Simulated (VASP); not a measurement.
```cif
data_SeZn
_chemical_formula_sum 'Zn1 Se1'
_space_group_name_H-M_alt 'P 1'
_space_group_IT_number 1
_cell_length_a 4.00032
_cell_length_b 4.00032
_cell_length_c 4.00032
_cell_angle_alpha 60.000
_cell_angle_beta 60.000
_cell_angle_gamma 60.000
loop_
_space_group_symop_operation_xyz
  'x, y, z'
loop_
_atom_site_label
_atom_site_type_symbol
_atom_site_fract_x
_atom_site_fract_y
_atom_site_fract_z
_atom_site_occupancy
Zn1 Zn 0.00000 0.00000 0.00000 1
Se1 Se 0.25000 0.25000 0.25000 1
```

Calculation: r2SCAN meta-GGA, VASP's PBE PAW potentials (set 64) (plane waves; VASP). Settings: 480 eV cut-off, 8×8×8 Γ-centred mesh, Gaussian smearing of 0.050 eV, potentials Zn Se.

Each relaxation starts from this cell; other phases were not tried. The starting cell is not relaxed at this level: it is already under a pressure of 0.34 GPa, so the changes below are not counted from zero pressure.

### Question
The cell is relaxed at 1 GPa. What happens?

### Answer
The volume per atom goes from 22.63 to 22.42 Å³ (-0.9 %), and the conventional cubic cell (the cell above is the primitive one) becomes a = 5.640 Å, b = 5.640 Å, c = 5.640 Å, α = 90.00°, β = 90.00°, γ = 90.00°, space group F-43m. The gap on the mesh goes from 1.89 to 1.93 eV.

### Question
The cell is relaxed at 20 GPa. What happens?

### Answer
The volume per atom goes from 22.63 to 18.68 Å³ (-17.5 %), and the conventional cubic cell becomes a = b = c = 5.307 Å, α = β = γ = 90.00°, space group F-43m. The gap on the mesh goes from 1.89 to 2.78 eV.

Failed runs are left out, and for metals the shear rows, which the mesh's noise covers.

The compound is ZnSe in the zinc blende structure.
